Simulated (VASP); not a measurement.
# ScB2 (Fm-3m) in VASP: notebook

ScB2 is run at these levels: r2SCAN; tasks: single point.

All numbers are computed with VASP 6.6.1; they aren't measurements. Logs are shortened: lines on timing, memory, paths and dates and some standing lists are left out, and cuts for length are marked.

**1. The cell of the first run**

Symmetry: Fm-3m, No. 225, cubic system. The conventional cell has a = 4.854 Å, b = 4.854 Å, c = 4.854 Å, α = 90.00°, β = 90.00°, γ = 90.00°. Sc (site symmetry m-3m) has 8 B at 2.10 Å within 2.8 Å. Within 2.8 Å of B (site symmetry -43m) lie 4 Sc at 2.10 Å and 6 B at 2.43 Å.

**2. Single point, r2SCAN**

The input, POSCAR:

```
ScB2
1.0
    0.0000000000      2.4269689013      2.4269689013
    2.4269689013      0.0000000000      2.4269689013
    2.4269689013      2.4269689013      0.0000000000
Sc B
1 2
Direct
    0.0000000000      0.0000000000      0.0000000000
    0.2500000000      0.2500000000      0.2500000000
    0.7500000000      0.7500000000      0.7500000000
```

The input, INCAR.step1:

```
SYSTEM = ScB2
PREC = Accurate
ENCUT = 550
ISMEAR = -1
SIGMA = 0.1
LREAL = .False.
LASPH = .True.
NELM = 120
NBANDS = 16
GGA = PE
ALGO = Normal
EDIFF = 1E-5
LWAVE = .True.
LCHARG = .False.
GGA_COMPAT = .False.
```

The input, INCAR.step2:

```
SYSTEM = ScB2
PREC = Accurate
ENCUT = 550
EDIFF = 1E-6
ISMEAR = -1
SIGMA = 0.1
LREAL = .False.
LASPH = .True.
NELM = 120
ALGO = Normal
ISIF = 2
LWAVE = .False.
LCHARG = .True.
METAGGA = R2SCAN
LMIXTAU = .True.
LELF = .True.
LVHAR = .True.
NBANDS = 16
ISTART = 1
GGA_COMPAT = .False.
```

The input, KPOINTS:

```
regular mesh
0
Gamma
  9 9 9
  0 0 0
```

Potentials or basis: VASP PAW PBE potentials, release 64 (Sc_sv, B).

The run is started by

```
> cat potpaw_PBE.64/Sc_sv/POTCAR potpaw_PBE.64/B/POTCAR > POTCAR
> cp INCAR.step1 INCAR
> mpirun -np 1 vasp_std > vasp.out
> cp INCAR.step2 INCAR
> mpirun -np 1 vasp_std > vasp.out
```

OUTCAR:

```text
SYSTEM = ScB2
   PREC = Accurate
   ENCUT = 550
   EDIFF = 1E-6
   ISMEAR = -1
   LREAL = .False.
   LASPH = .True.
   NELM = 120
   ISIF = 2
   METAGGA = R2SCAN
   ISTART = 1

 ion  position               nearest neighbor table
   1  0.000  0.000  0.000-   3 2.10   3 2.10   3 2.10   2 2.10   2 2.10   2 2.10   3 2.10   2 2.10

   2  0.250  0.250  0.250-   1 2.10   1 2.10   1 2.10   1 2.10
   3  0.750  0.750  0.750-   1 2.10   1 2.10   1 2.10   1 2.10

  LATTYP: Found a face centered cubic cell.
 ALAT       =     4.8539378026

  Lattice vectors:

 A1 = (   0.0000000000,   2.4269689013,   2.4269689013)
 A2 = (   2.4269689013,   0.0000000000,   2.4269689013)
 A3 = (   2.4269689013,   2.4269689013,   0.0000000000)

Analysis of symmetry for initial positions (statically):
=====================================================================
 Subroutine PRICEL returns:
 Original cell was already a primitive cell.

 Routine SETGRP: Setting up the symmetry group for a
 face centered cubic supercell.

 Subroutine GETGRP returns: Found 48 space group operations
 (whereof 48 operations were pure point group operations)
 out of a pool of 48 trial point group operations.

The static configuration has the point symmetry O_h .

Analysis of symmetry for dynamics (positions and initial velocities):
=====================================================================
 Subroutine PRICEL returns:
 Original cell was already a primitive cell.

 Routine SETGRP: Setting up the symmetry group for a
 face centered cubic supercell.

 Subroutine GETGRP returns: Found 48 space group operations
 (whereof 48 operations were pure point group operations)
 out of a pool of 48 trial point group operations.

The dynamic configuration has the point symmetry O_h .

 Subroutine INISYM returns: Found 48 space group operations
 (whereof 48 operations are pure point group operations),
 and found     1 'primitive' translations

----------------------------------------------------------------------------------------

                                     Primitive cell

  volume of cell :      28.5906

  direct lattice vectors                    reciprocal lattice vectors
     0.000000000  2.426968901  2.426968901    -0.206018297  0.206018297  0.206018297
     2.426968901  0.000000000  2.426968901     0.206018297 -0.206018297  0.206018297
     2.426968901  2.426968901  0.000000000     0.206018297  0.206018297 -0.206018297

  length of vectors
     3.432252336  3.432252336  3.432252336     0.356834158  0.356834158  0.356834158

  position of ions in fractional coordinates (direct lattice)
     0.000000000  0.000000000  0.000000000
     0.250000000  0.250000000  0.250000000
     0.750000000  0.750000000  0.750000000

  ion indices of the primitive-cell ions
   primitive index   ion index
                 1           1
                 2           2
                 3           3

----------------------------------------------------------------------------------------

 KPOINTS: regular mesh

Automatic generation of k-mesh.
 Grid dimensions read from file:
 generate k-points for:    9    9    9

 Generating k-lattice:

  Cartesian coordinates                     Fractional coordinates (reciprocal lattice)
    -0.022890922  0.022890922  0.022890922     0.111111111  0.000000000  0.000000000
     0.022890922 -0.022890922  0.022890922     0.000000000  0.111111111  0.000000000
     0.022890922  0.022890922 -0.022890922     0.000000000  0.000000000  0.111111111

  Length of vectors
     0.039648240  0.039648240  0.039648240

  Shift w.r.t. Gamma in fractional coordinates (k-lattice)
     0.000000000  0.000000000  0.000000000

 Subroutine IBZKPT returns following result:
 ===========================================

 Found     35 irreducible k-points:

 Following reciprocal coordinates:
            Coordinates               Weight
  0.000000  0.000000  0.000000      1.000000
  0.111111  0.000000  0.000000      8.000000
  0.222222  0.000000  0.000000      8.000000
  0.333333  0.000000  0.000000      8.000000
  0.444444  0.000000  0.000000      8.000000
  0.111111  0.111111  0.000000      6.000000
[... 16 lines left out ...]
 -0.333333  0.333333  0.000000     12.000000
  0.444444  0.444444  0.000000      6.000000
 [... further k-points ...]
   k-points           NKPTS =     35   k-points in BZ     NKDIM =     35   number of bands    NBANDS=     16
   number of dos      NEDOS =    301   number of ions     NIONS =      3
   total plane-waves  NPLWV =  21952
   dimension x,y,z NGX =    28 NGY =   28 NGZ =   28
   dimension x,y,z NGXF=    56 NGYF=   56 NGZF=   56
   ions per type =               1   2
   NGX,Y,Z   is equivalent  to a cutoff of  13.56, 13.56, 13.56 a.u.
   NGXF,Y,Z  is equivalent  to a cutoff of  27.12, 27.12, 27.12 a.u.
 SYSTEM =  ScB2
   PREC   = accura    normal or accurate (medium, high low for compatibility)
   ISTART =      1    job   : 0-new  1-cont  2-samecut
   ICHARG =      0    charge: 1-file 2-atom 10-const
   ISPIN  =      1    spin polarized calculation?
   LNONCOLLINEAR =      F non collinear calculations
   LSORBIT =      F    spin-orbit coupling
   LASPH  =      T    aspherical Exc in radial PAW
   ENCUT  =  550.0 eV  40.42 Ry    6.36 a.u.   6.56  6.56  6.56*2*pi/ulx,y,z
   NELM   =    120;   NELMIN=  2; NELMDL=  0     # of ELM steps
   EDIFF  = 0.1E-05   stopping-criterion for ELM
   LREAL  =      F    real-space projection
   EDIFFG = 0.1E-04   stopping-criterion for IOM
   NSW    =      0    number of steps for IOM
   IBRION =     -1    ionic relax: 0-MD 1-quasi-New 2-CG
   NFREE  =      0    steps in history (QN), initial steepest desc. (CG)
   ISIF   =      2    stress and relaxation
   ISYM   =      2    0-nonsym 1-usesym 2-fastsym
   POTIM  = 0.5000    time-step for ionic-motion
   TEBEG  =    0.0;   TEEND  =   0.0 temperature during run
   PSTRESS=    0.0 pullay stress
   NELECT =      17.0000    total number of electrons
   NUPDOWN=      -1.0000    fix difference up-down
   EMIN   =  10.00;   EMAX   =-10.00  energy-range for DOS
   EFERMI =   0.00;   METHOD = LEGACY
   ISMEAR =    -1;   SIGMA  =   0.10  broadening in eV -4-tet -1-fermi 0-gaus
   EFERMI_NEDOS =   21; number of points for ismear=-14 and -15
   IALGO  =     38    algorithm
   IMIX   =      4    mixing-type and parameters
     AMIX     =   0.40;   BMIX     =  1.00
     AMIX_MAG =   1.60;   BMIX_MAG =  1.00
  volume/ion in A,a.u.               =       9.53        64.31
  Fermi-wavevector in a.u.,A,eV,Ry     =   1.376629  2.601452 25.784503  1.895108
  Thomas-Fermi vector in A             =   2.501856
   LORBIT       =      0    0 simple, 1 ext, 2 COOP (PROOUT), +10 PAW based schemes
   METAGGA = R2SCAN    functional components
   LHFCALC =     F    Hartree Fock is set to
   AEXX    =    0.0000 exact exchange contribution
   IVDW    =     0    specifies the selected vdW correction
   LEPSILON=     F    determine dielectric tensor
   LRPA    =     F    only Hartree local field effects (RPA)
 non-spin polarized calculation
  energy-cutoff  :      550.00
  volume of cell :       28.59
 maximum number of plane-waves:       869
 NGX is ok and might be reduce to    28
   NGX = 13   NGY = 13   NGZ = 13

 number of electron      16.9999998 magnetization

 Free energy of the ion-electron system (eV)
  ---------------------------------------------------
  ext. energy  EPLUGINS =         0.00000000
  ---------------------------------------------------
  free energy    TOTEN  =       -21.47763662 eV

  energy without entropy =      -21.44865300  energy(sigma->0) =      -21.46314481

 E-fermi :   6.0859     XC(G=0): -12.9485

 val. band max:        6.0702820849   @ k =  -0.3333   0.4444   0.1111
 cond. band min:       6.1566963180   @ k =   0.3333   0.2222   0.1111
 fundamental gap:      0.0864142331
 Fermi energy:         6.0859310914

 k-point     1 :       0.0000    0.0000    0.0000
  band No.  band energies     occupation
      1     -42.7774      2.00000
      2     -20.5926      2.00000
      3     -20.5926      2.00000
      4     -20.5926      2.00000
      5      -5.1735      2.00000
      6       2.7417      2.00000
[... 8 lines left out ...]
     15      18.6836      0.00000
     16      18.6836      0.00000

 k-point     2 :       0.1111    0.0000    0.0000
  band No.  band energies     occupation
      1     -42.7707      2.00000
      2     -20.6621      2.00000
      3     -20.6027      2.00000
      4     -20.6027      2.00000
      5      -4.8999      2.00000
      6       2.3260      2.00000
[... 8 lines left out ...]
     15      16.6843      0.00000
     16      17.9507      0.00000

 k-point     3 :       0.2222    0.0000    0.0000
  band No.  band energies     occupation
      1     -42.7537      2.00000
      2     -20.8336      2.00000
      3     -20.6284      2.00000
      4     -20.6284      2.00000
      5      -4.1460      2.00000
      6       1.4819      2.00000
[... 8 lines left out ...]
     15      14.8515      0.00000
     16      17.3804      0.00000

 k-point     4 :       0.3333    0.0000    0.0000
  band No.  band energies     occupation
      1     -42.7343      2.00000
      2     -21.0216      2.00000
      3     -20.6572      2.00000
      4     -20.6572      2.00000
      5      -3.1123      2.00000
      6       0.6456      2.00000
[... 8 lines left out ...]
     15      15.4775      0.00000
     16      17.8076      0.00000
[... 324 lines left out ...]
 k-point    22 :      -0.4444    0.3333    0.0000
  band No.  band energies     occupation
      1     -42.7037      2.00000
      2     -21.0556      2.00000
      3     -20.8890      2.00000
      4     -20.7710      2.00000
      5      -0.3018      2.00000
      6       0.2894      2.00000
[... 8 lines left out ...]
     15      17.4508      0.00000
     16      17.5590      0.00000

 k-point    23 :      -0.3333    0.3333    0.0000
  band No.  band energies     occupation
      1     -42.7056      2.00000
      2     -20.9816      2.00000
      3     -20.9740      2.00000
      4     -20.7395      2.00000
      5      -0.5825      2.00000
      6       0.4357      2.00000
[... 8 lines left out ...]
     15      16.6209      0.00000
     16      17.4652      0.00000

 k-point    24 :       0.4444    0.4444    0.0000
  band No.  band energies     occupation
      1     -42.7033      2.00000
      2     -21.1060      2.00000
      3     -20.8042      2.00000
      4     -20.8042      2.00000
      5      -0.5015      2.00000
      6       0.4874      2.00000
[... 8 lines left out ...]
     15      17.9878      0.00000
     16      17.9878      0.00000

 [... further k-points ...]

------------------------ aborting loop because EDIFF is reached ----------------------------------------

  FORCE on cell =-STRESS in cart. coord.  units (eV):
  Direction    XX          YY          ZZ          XY          YZ          ZX
  --------------------------------------------------------------------------------------
  -------------------------------------------------------------------------------------
  Total       10.9095694     10.9095694     10.9095694      0.0000000      0.0000000      0.0000000
  in kB      611.3579479    611.3579479    611.3579479      0.0000000      0.0000000      0.0000000
  external PRESSURE =     611.3579479 kB  Pullay stress =       0.0000000 kB

 VOLUME and BASIS-vectors are now :
 -----------------------------------------------------------------------------
  energy-cutoff  :      550.00
  volume of cell :       28.59
      direct lattice vectors                 reciprocal lattice vectors
     0.000000000  2.426968901  2.426968901    -0.206018297  0.206018297  0.206018297
     2.426968901  0.000000000  2.426968901     0.206018297 -0.206018297  0.206018297
     2.426968901  2.426968901  0.000000000     0.206018297  0.206018297 -0.206018297

 POSITION                                       TOTAL-FORCE (eV/Angst)
 -----------------------------------------------------------------------------------
      0.00000      0.00000      0.00000         0.000000      0.000000     -0.000000
      1.21348      1.21348      1.21348        -0.000000     -0.000000     -0.000000
      3.64045      3.64045      3.64045         0.000000      0.000000      0.000000
 -----------------------------------------------------------------------------------
    total drift:                               -0.000000     -0.000000      0.000000

  FREE ENERGIE OF THE ION-ELECTRON SYSTEM (eV)
  ---------------------------------------------------
  free  energy   TOTEN  =       -21.4776366197 eV

  energy  without entropy=      -21.4486530043  energy(sigma->0) =      -21.46314481
```

It took 72 s on 1 thread of Intel Xeon Platinum 8259CL at 2.50GHz (Skylake/Cascade Lake), shared host; peak memory 0.17 GiB.

What came out:

- Free energy: -21.4776 eV
- Pressure: 61.1 GPa
- Band gap on the k mesh: zero (an odd number of electrons rules out a gap without spin polarisation)

Levels at points of the mesh, in eV from the Fermi level:
```
           k point  band 4  band 5  band 6  band 7  band 8  band 9  band 10  band 11  band 12  band 13
(0.00, 0.00, 0.00)  -26.68  -11.26   -3.34   -3.34   -3.34    2.20     3.89     3.89     6.39     6.39
```

Caveat: the cell stands under pressure; the PAW data sets were made with another functional, which shifts forces and pressure a little; an odd number of electrons without spin polarisation forces a metal; a magnetic or distorted state may lie lower.

**3. Single point, r2SCAN**

This run uses another cell than the first one, of 10.29 Å³/atom.

The input, POSCAR:

```
ScB2
1.0
    0.0000000000      2.4902075025      2.4902075025
    2.4902075025      0.0000000000      2.4902075025
    2.4902075025      2.4902075025      0.0000000000
Sc B
1 2
Direct
    0.0000000000      0.0000000000      0.0000000000
    0.2500000000      0.2500000000      0.2500000000
    0.7500000000      0.7500000000      0.7500000000
```

The input, INCAR.step1:

```
SYSTEM = ScB2
  ALGO = Normal
  EDIFF = 1E-5
  ENCUT = 550
  GGA = PE
  GGA_COMPAT = .FALSE.
  ISMEAR = -1
  LASPH = .TRUE.
  LCHARG = .FALSE.
  LREAL = .FALSE.
  LWAVE = .TRUE.
  NBANDS = 16
  NELM = 120
  PREC = Accurate
  SIGMA = 0.1
```

The input, INCAR.step2:

```
SYSTEM = ScB2
  ALGO = Normal
  EDIFF = 1E-6
  ENCUT = 550
  GGA_COMPAT = .FALSE.
  ISIF = 2
  ISMEAR = -1
  ISTART = 1
  LASPH = .TRUE.
  LCHARG = .FALSE.
  LMIXTAU = .TRUE.
  LREAL = .FALSE.
  LWAVE = .FALSE.
  METAGGA = R2SCAN
  NBANDS = 16
  NELM = 120
  PREC = Accurate
  SIGMA = 0.1
```

The input, KPOINTS:

```
k-points
0
G
  9 9 9
  0 0 0
```

Potentials or basis: VASP PAW PBE potentials, release 64 (Sc_sv, B).

The run is started by

```
> cat potpaw_PBE.64/Sc_sv/POTCAR potpaw_PBE.64/B/POTCAR > POTCAR
> cp INCAR.step1 INCAR
> mpirun -np 1 vasp_std > vasp.out
> cp INCAR.step2 INCAR
> mpirun -np 1 vasp_std > vasp.out
```

Wall time 69 s (1 thread of Intel Xeon Platinum 8259CL at 2.50GHz (Skylake/Cascade Lake), shared host); peak memory 0.17 GiB.

It converged, with:

| Quantity | Value |
| --- | --- |
| Free energy | -22.2028 eV |
| Pressure | 41.0 GPa |
| Band gap on the k mesh | zero (an odd number of electrons rules out a gap without spin polarisation) |

Levels at points of the mesh, in eV from the Fermi level:
| k point | band 4 | band 5 | band 6 | band 7 | band 8 | band 9 | band 10 | band 11 | band 12 | band 13 |
| --- | --- | --- | --- | --- | --- | --- | --- | --- | --- | --- |
| (0.00, 0.00, 0.00) | -26.89 | -10.97 | -3.04 | -3.04 | -3.04 | 1.55 | 3.80 | 3.80 | 6.07 | 6.07 |

Caveat: the cell stands under pressure; the PAW data sets were made with another functional, which shifts forces and pressure a little; an odd number of electrons without spin polarisation forces a metal; a magnetic or distorted state may lie lower.

**4. Single point, r2SCAN**

This run uses another cell than the first one, of 11.38 Å³/atom.

The input, POSCAR:

```
ScB2
1.0
    0.0000000000      2.5748223531      2.5748223531
    2.5748223531      0.0000000000      2.5748223531
    2.5748223531      2.5748223531      0.0000000000
Sc B
1 2
Direct
    0.0000000000      0.0000000000      0.0000000000
    0.2500000000      0.2500000000      0.2500000000
    0.7500000000      0.7500000000      0.7500000000
```

The input, INCAR.step1:

```
SYSTEM = ScB2
ALGO = Normal
EDIFF = 1E-5
ENCUT = 550
GGA = PE
GGA_COMPAT = .FALSE.
ISMEAR = -1
LASPH = .TRUE.
LCHARG = .FALSE.
LREAL = .FALSE.
LWAVE = .TRUE.
NBANDS = 16
NELM = 120
PREC = Accurate
SIGMA = 0.1
```

The input, INCAR.step2:

```
SYSTEM = ScB2
ALGO = Normal
EDIFF = 1E-6
ENCUT = 550
GGA_COMPAT = .FALSE.
ISIF = 2
ISMEAR = -1
ISTART = 1
LASPH = .TRUE.
LCHARG = .FALSE.
LMIXTAU = .TRUE.
LREAL = .FALSE.
LWAVE = .FALSE.
METAGGA = R2SCAN
NBANDS = 16
NELM = 120
PREC = Accurate
SIGMA = 0.1
```

KPOINTS is that of step 3.

The run is started by

```
> cat potpaw_PBE.64/Sc_sv/POTCAR potpaw_PBE.64/B/POTCAR > POTCAR
> cp INCAR.step1 INCAR
> mpirun -np 1 vasp_std > vasp.out
> cp INCAR.step2 INCAR
> mpirun -np 1 vasp_std > vasp.out
```

Run time: 80 s. Hardware: 1 thread of Intel Xeon Platinum 8259CL at 2.50GHz (Skylake/Cascade Lake), shared host; peak memory 0.17 GiB.

It converged, with:

```
Free energy            : -22.8181 eV
Pressure               : 20.8 GPa
Band gap on the k mesh : zero (an odd number of electrons rules out a gap without spin polarisation)
```

Levels at points of the mesh, in eV from the Fermi level:
| k point | band 6 | band 7 | band 8 | band 9 | band 10 | band 11 |
| --- | --- | --- | --- | --- | --- | --- |
| (0.00, 0.00, 0.00) | -2.68 | -2.68 | -2.68 | 0.79 | 3.65 | 3.65 |

Caveat: the cell stands under pressure; the PAW data sets were made with another functional, which shifts forces and pressure a little; an odd number of electrons without spin polarisation forces a metal; a magnetic or distorted state may lie lower.

**5. Summary**

```tsv
cell	gap on the mesh (eV)	pressure (GPa)
a = 3.432 Å, angles 60.0°, 3 atoms	none	61.1
a = 3.522 Å, angles 60.0°, 3 atoms	none	41.0
a = 3.641 Å, angles 60.0°, 3 atoms	none	20.8
```

Alike in all rows: task single point; level r2SCAN; potentials or basis VASP PAW PBE potentials, release 64 (Sc_sv, B); no spin polarisation; k mesh 9 × 9 × 9; cutoff (eV) 550; smearing fermi-dirac 0.1 eV.

Caveats: the cell stands under pressure; the PAW data sets were made with another functional, which shifts forces and pressure a little; an odd number of electrons without spin polarisation forces a metal; a magnetic or distorted state may lie lower.

Total energies depend on the potentials used, so only differences within one code and one set of settings carry meaning.

The gap in the log of VASP goes by the Fermi energy; the results here count the filled bands.